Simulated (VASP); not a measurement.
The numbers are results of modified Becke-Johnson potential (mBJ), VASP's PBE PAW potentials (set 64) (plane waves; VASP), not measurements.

VASP ran on this input.

File POSCAR:
```
Sn
1
    6.4983850425     0.0000000000     0.0000000000
    0.0000000000     4.8561412367     0.0000000000
    0.0000000000     0.0000000000     4.5756920801
Sn
4
Direct
  0.9942116776   0.0000000000   0.0000000000
  0.2557883224   0.0000000000   0.5000000000
  0.4942116776   0.5000000000   0.5000000000
  0.7557883224   0.5000000000   0.0000000000
```

### INCAR
```
SYSTEM = Sn
PREC = Accurate
ENCUT = 400
EDIFF = 1E-6
NELM = 200
ALGO = Normal
LREAL = .FALSE.
LASPH = .TRUE.
ISMEAR = 0
SIGMA = 0.05
METAGGA = MBJ
LMIXTAU = .TRUE.
LMAXMIX = 4
LWAVE = .FALSE.
LCHARG = .FALSE.
LORBIT = 11
ISIF = 0
```

KPOINTS_OPT:
```
k-points along high-symmetry lines
15
Line-mode
Reciprocal
  0.000000   0.000000   0.000000 ! GAMMA
  0.500000   0.500000   0.000000 ! S

  0.000000   0.000000   0.000000 ! GAMMA
  0.000000   0.000000   0.500000 ! Z

  0.000000   0.000000   0.000000 ! GAMMA
  0.500000   0.000000   0.000000 ! X

  0.000000   0.000000   0.000000 ! GAMMA
  0.000000   0.500000   0.000000 ! Y

  0.000000   0.000000   0.000000 ! GAMMA
  0.500000   0.000000   0.500000 ! U

  0.000000   0.000000   0.000000 ! GAMMA
  0.000000   0.500000   0.500000 ! T

  0.500000   0.500000   0.000000 ! S
  0.500000   0.500000   0.500000 ! R

  0.000000   0.000000   0.500000 ! Z
  0.500000   0.500000   0.500000 ! R
```

**KPOINTS**
```
Automatic mesh
0
Gamma
4 5 5
0 0 0
```

POTCAR, in this order: Sn_d (PBE.64 set). Program: vasp_std. Read from the step before: WAVECAR.

What VASP printed:

### OSZICAR
```
       N       E                     dE             d eps       ncg     rms          rms(c)
DAV:   1     0.117547398640E+04    0.11755E+04   -0.25424E+00  2393   0.141E+01    0.134E+00
DAV:   2     0.117529465674E+04   -0.17933E+00   -0.14553E+00  1782   0.826E+00    0.188E+00
DAV:   3     0.117535234293E+04    0.57686E-01   -0.96039E-02  2878   0.152E+00    0.190E+00
DAV:   4     0.117515208526E+04   -0.20026E+00   -0.42811E-02  2059   0.174E+00    0.225E+00
DAV:   5     0.117616849139E+04    0.10164E+01   -0.12556E-01  2226   0.371E+00    0.537E-01
DAV:   6     0.117652891092E+04    0.36042E+00   -0.87691E-02  1798   0.259E+00    0.383E-01
DAV:   7     0.117656075969E+04    0.31849E-01   -0.76660E-03  2213   0.432E-01    0.458E-01
DAV:   8     0.117660383914E+04    0.43079E-01   -0.15827E-03  2083   0.406E-01    0.501E-01
DAV:   9     0.117657671240E+04   -0.27127E-01   -0.11802E-03  2069   0.393E-01    0.415E-01
DAV:  10     0.117662327625E+04    0.46564E-01   -0.45112E-03  1804   0.354E-01    0.290E-01
DAV:  11     0.117660479311E+04   -0.18483E-01   -0.43032E-03  2396   0.646E-01    0.172E-01
DAV:  12     0.117657154849E+04   -0.33245E-01   -0.39732E-03  2195   0.673E-01    0.860E-02
DAV:  13     0.117659345501E+04    0.21907E-01   -0.79381E-04  1784   0.148E-01    0.313E-02
DAV:  14     0.117658377103E+04   -0.96840E-02   -0.36383E-04  2471   0.170E-01    0.239E-02
DAV:  15     0.117659036049E+04    0.65895E-02   -0.46164E-05  1846   0.504E-02    0.978E-03
DAV:  16     0.117658936114E+04   -0.99935E-03   -0.24581E-05  1899   0.456E-02    0.705E-03
DAV:  17     0.117659093999E+04    0.15788E-02   -0.17159E-05  2080   0.438E-02    0.538E-03
DAV:  18     0.117659062017E+04   -0.31982E-03   -0.39891E-06  1625   0.148E-02    0.180E-03
DAV:  19     0.117658929302E+04   -0.13272E-02   -0.47690E-07   955   0.602E-03    0.131E-03
DAV:  20     0.117659015774E+04    0.86472E-03   -0.70411E-07  1097   0.891E-03    0.120E-03
DAV:  21     0.117658967374E+04   -0.48399E-03   -0.17110E-07   930   0.367E-03    0.452E-04
DAV:  22     0.117658965436E+04   -0.19377E-04   -0.46842E-08   926   0.244E-03    0.488E-04
DAV:  23     0.117658952571E+04   -0.12866E-03   -0.29760E-08   927   0.119E-03    0.311E-04
DAV:  24     0.117658954154E+04    0.15836E-04   -0.14533E-08   927   0.111E-03    0.293E-04
DAV:  25     0.117658940873E+04   -0.13281E-03   -0.68547E-09   927   0.668E-04    0.106E-04
DAV:  26     0.117658940479E+04   -0.39398E-05   -0.47063E-09   900   0.529E-04    0.723E-05
DAV:  27     0.117658939168E+04   -0.13106E-04   -0.21081E-09   894   0.351E-04    0.888E-05
DAV:  28     0.117658942954E+04    0.37858E-04   -0.14900E-09   894   0.456E-04    0.217E-05
DAV:  29     0.117658943206E+04    0.25221E-05   -0.76779E-10   894   0.194E-04    0.202E-05
DAV:  30     0.117658943300E+04    0.93651E-06   -0.39772E-10   894   0.151E-04
   1 F= 0.11765894E+04 E0= 0.11765896E+04  d E =-.308566E-03
       N       E                     dE             ncg
       N       E                     dE             ncg
       N       E                     dE             ncg
       N       E                     dE             ncg
       N       E                     dE             ncg
```

**OUTCAR**
```
------------------------ aborting loop because EDIFF is reached ----------------------------------------
  volume of cell :      144.40
      direct lattice vectors                 reciprocal lattice vectors
     6.498385042  0.000000000  0.000000000     0.153884387  0.000000000  0.000000000
     0.000000000  4.856141237  0.000000000     0.000000000  0.205924818  0.000000000
     0.000000000  0.000000000  4.575692080     0.000000000  0.000000000  0.218546175
 POSITION                                       TOTAL-FORCE (eV/Angst)
 -----------------------------------------------------------------------------------
      6.46077      0.00000      0.00000         0.301894     -0.000000      0.000000
      1.66221      0.00000      2.28785        -0.301894     -0.000000      0.000000
      3.21158      2.42807      2.28785         0.301894     -0.000000      0.000000
      4.91140      2.42807      0.00000        -0.301894      0.000000      0.000000
 -----------------------------------------------------------------------------------
    total drift:                                0.000000     -0.000000     -0.000000
  FREE ENERGIE OF THE ION-ELECTRON SYSTEM (eV)
  ---------------------------------------------------
  free  energy   TOTEN  =      1176.5894330002 eV

  energy  without entropy=     1176.5897415664  energy(sigma->0) =     1176.58958728

     CMBJ =    1.0000

     CMBJA=   -0.0120

     CMBJB=    1.0230

     CMBJE=    0.5000

    CMBJ =    1.1913

 total charge

# of ion       s       p       d       tot
------------------------------------------
    1        1.037   1.192   9.962  12.192
    2        1.037   1.192   9.962  12.192
    3        1.037   1.192   9.962  12.192
    4        1.037   1.192   9.962  12.192
--------------------------------------------------
tot          4.148   4.769  39.849  48.766
```
(Selected blocks of OUTCAR.)

File OUTCAR:
```
 val. band max:        5.1799413023   @ k =   0.0000   0.0000   0.0000

 cond. band min:       5.2876176806   @ k =   0.0000   0.0000   0.0000


 Fermi energy:         5.2239923833

 k-point     1 :       0.0000    0.0000    0.0000
  band No.  band energies     occupation
      1     -17.0839      2.00000
      2     -17.0520      2.00000
      3     -17.0458      2.00000
      4     -17.0330      2.00000
      5     -16.9960      2.00000
      6     -16.9493      2.00000
      7     -16.9430      2.00000
      8     -16.9429      2.00000
      9     -16.9284      2.00000
     10     -16.8127      2.00000
     11     -16.8097      2.00000
     12     -16.7913      2.00000
     13     -16.7480      2.00000
     14     -16.7477      2.00000
     15     -16.7051      2.00000
     16     -16.6981      2.00000
     17     -16.6967      2.00000
     18     -16.6828      2.00000
     19     -16.6786      2.00000
     20     -16.6480      2.00000
     21      -5.1012      2.00000
     22      -2.2061      2.00000
     23      -2.0568      2.00000
     24       2.4427      2.00000
     25       2.9881      2.00000
     26       4.3368      2.00000
     27       4.7918      2.00000
     28       5.1799      1.78722
     29       5.2876      0.07192
     30       5.7624      0.00000
     31       6.5531      0.00000
     32       7.2273      0.00000
     33       7.3360      0.00000

 k-point     2 :       0.2500    0.0000    0.0000
  band No.  band energies     occupation
      1     -17.0796      2.00000
      2     -17.0570      2.00000
      3     -17.0397      2.00000
      4     -17.0310      2.00000
      5     -17.0048      2.00000
      6     -16.9860      2.00000
      7     -16.9328      2.00000
      8     -16.9316      2.00000
      9     -16.8746      2.00000
     10     -16.8612      2.00000
     11     -16.8294      2.00000
     12     -16.7616      2.00000
     13     -16.7448      2.00000
     14     -16.7364      2.00000
     15     -16.7167      2.00000
...
```

mBJ is a potential without an energy functional, so only the levels count. Unless said otherwise, spin-orbit coupling is left out, though it shifts the bands of the heavy elements here.

The compound is Sn in the diamond structure, grey tin, stable below 13 °C. This cell is a hypothetical, orthorhombically distorted one: against cubic grey tin (6.489, 4.588 and 4.588 Å along the same axes), the second axis is stretched to 4.856 Å, while the other two are nearly unchanged. The band edges printed above are those of the k-mesh alone. With the high-symmetry lines included, the cell is a metal at this level, without a gap.
